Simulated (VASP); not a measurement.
All values below come from LDA (Ceperley-Alder, Perdew-Zunger), VASP's LDA PAW potentials (set 64) (plane waves; VASP).

A VASP calculation is set up with these files.

### INCAR
```
# general
SYSTEM  =  C
PREC    =  Accurate
ENCUT   =  520   # plane-wave cut-off (eV)
LREAL   =  .FALSE.   # projection in real space or not
LASPH   =  .TRUE.   # aspherical one-centre terms

# electronic loop
EDIFF   =  1E-6   # SCF stop (eV)
NELM    =  100   # most electronic steps
ALGO    =  Normal

# smearing
ISMEAR  =  1
SIGMA   =  0.1   # width (eV)

# ions
IBRION  =  2   # conjugate gradients
NSW     =  60
ISIF    =  3   # ions, shape and volume
EDIFFG  =  -0.02

# output
LWAVE   =  .FALSE.
LCHARG  =  .FALSE.
```

### KPOINTS
```
K-points
0
Gamma
13 13 4
```

POSCAR:
```
C
1
    1.2235686558    -2.1192825929     0.0000000000
    1.2235686558     2.1192825929     0.0000000000
    0.0000000000     0.0000000000     6.6185440690
C
4
Direct
  0.0000000000   0.0000000000   0.2500000000
  0.0000000000   0.0000000000   0.7500000000
  0.3333330000   0.6666670000   0.2500000000
  0.6666670000   0.3333330000   0.7500000000
```

POTCAR, in this order: C (LDA.64 set). Program: vasp_std.

Output of the run:

### OSZICAR
```
       N       E                     dE             d eps       ncg     rms          rms(c)
DAV:   1     0.419789891515E+02    0.41979E+02   -0.83470E+03  1520   0.123E+03
DAV:   2    -0.397133787971E+02   -0.81692E+02   -0.75427E+02  2108   0.231E+02
DAV:   3    -0.432708193096E+02   -0.35574E+01   -0.35346E+01  1952   0.486E+01
DAV:   4    -0.433156160491E+02   -0.44797E-01   -0.44748E-01  1868   0.638E+00
DAV:   5    -0.433165624260E+02   -0.94638E-03   -0.94607E-03  1916   0.895E-01    0.941E+00
DAV:   6    -0.411233479668E+02    0.21932E+01   -0.22604E+00  1780   0.104E+01    0.536E+00
DAV:   7    -0.404484989833E+02    0.67485E+00   -0.23128E+00  1764   0.106E+01    0.141E+00
DAV:   8    -0.404499481654E+02   -0.14492E-02   -0.79997E-02  1756   0.199E+00    0.160E-01
DAV:   9    -0.404492612496E+02    0.68692E-03   -0.21776E-03  1900   0.373E-01    0.679E-02
DAV:  10    -0.404492512685E+02    0.99812E-05   -0.15857E-04  1912   0.971E-02    0.357E-02
DAV:  11    -0.404492495721E+02    0.16963E-05   -0.36209E-06  1868   0.171E-02    0.164E-03
DAV:  12    -0.404492495338E+02    0.38324E-07   -0.24117E-07  1336   0.392E-03
   1 F= -.40449250E+02 E0= -.40449278E+02  d E =-.404492E+02
```

**OUTCAR**
```
------------------------ aborting loop because EDIFF is reached ----------------------------------------
  FORCE on cell =-STRESS in cart. coord.  units (eV):
  Direction    XX          YY          ZZ          XY          YZ          ZX
  --------------------------------------------------------------------------------------
  Total        0.0072077      0.0072077      0.0323779      0.0000000      0.0000000      0.0000000
  in kB        0.3364333      0.3364331      1.5112976      0.0000000      0.0000000      0.0000000
  external PRESSURE =       0.7280547 kB  Pullay stress =       0.0000000 kB
  volume of cell :       34.32
      direct lattice vectors                 reciprocal lattice vectors
     1.223568656 -2.119282593  0.000000000     0.408640739 -0.235928895  0.000000000
     1.223568656  2.119282593  0.000000000     0.408640739  0.235928895  0.000000000
     0.000000000  0.000000000  6.618544069     0.000000000  0.000000000  0.151090631
 POSITION                                       TOTAL-FORCE (eV/Angst)
 -----------------------------------------------------------------------------------
      0.00000      0.00000      1.65464         0.000000      0.000000      0.000000
      0.00000      0.00000      4.96391        -0.000000      0.000000      0.000000
      1.22357      0.70643      1.65464        -0.000000     -0.000000     -0.000000
      1.22357     -0.70643      4.96391         0.000000      0.000000     -0.000000
 -----------------------------------------------------------------------------------
    total drift:                               -0.000000     -0.000000      0.000000
  FREE ENERGIE OF THE ION-ELECTRON SYSTEM (eV)
  ---------------------------------------------------
  free  energy   TOTEN  =       -40.4492495338 eV

  energy  without entropy=      -40.4493345465  energy(sigma->0) =      -40.44927787

 reached required accuracy - stopping structural energy minimisation
```
(Selected blocks of OUTCAR.)

OUTCAR:
```
 val. band max:        4.5027610982   @ k =   0.3077   0.3077   0.0000

 cond. band min:       5.2527871002   @ k =   0.3077   0.3077   0.0000


 Fermi energy:         4.5817737968

 k-point     1 :       0.0000    0.0000    0.0000
  band No.  band energies     occupation
      1     -14.8112      2.00000
      2     -14.4586      2.00000
      3      -3.9818      2.00000
      4      -1.7933      2.00000
      5       1.8140      2.00000
      6       1.8140      2.00000
      7       1.8346      2.00000
      8       1.8347      2.00000
      9       8.7350      0.00000
     10      13.2310      0.00000
     11      13.2659      0.00000
     12      13.2909      0.00000

 k-point     2 :       0.0769    0.0000    0.0000
  band No.  band energies     occupation
      1     -14.6690      2.00000
      2     -14.3193      2.00000
      3      -3.8065      2.00000
      4      -1.6302      2.00000
      5       1.2571      2.00000
      6       1.2928      2.00000
      7       1.5112      2.00000
      8       1.5419      2.00000
      9       8.9062      0.00000
     10      13.2829      0.00000
     11      13.3720      0.00000
     12      13.8492      0.00000

 k-point     3 :       0.1538   -0.0000    0.0000
  band No.  band energies     occupation
      1     -14.2431      2.00000
      2     -13.9025      2.00000
      3      -3.2837      2.00000
      4      -1.1454      2.00000
      5      -0.1792      2.00000
      6      -0.1121      2.00000
      7       0.7862      2.00000
      8       0.8301      2.00000
      9       9.4223      0.00000
     10      13.2561      0.00000
     11      13.4380      0.00000
     12      14.4140      0.00000

 k-point     4 :       0.2308    0.0000    0.0000
  band No.  band energies     occupation
      1     -13.5377      2.00000
      2     -13.2123      2.00000
      3      -2.4239      2.00000
      4      -2.0774      2.00000
      5      -1.9732      2.00000
      6      -0.3562      2.00000
...
```

The compound is C in the graphite structure. It was relaxed first. The start is the result of an earlier pass. The gap between the printed band edges is an artefact of the k-mesh: 13 × 13 points miss K (1/3, 1/3, 0), near which the valence and conduction bands meet. Graphite is a semimetal.
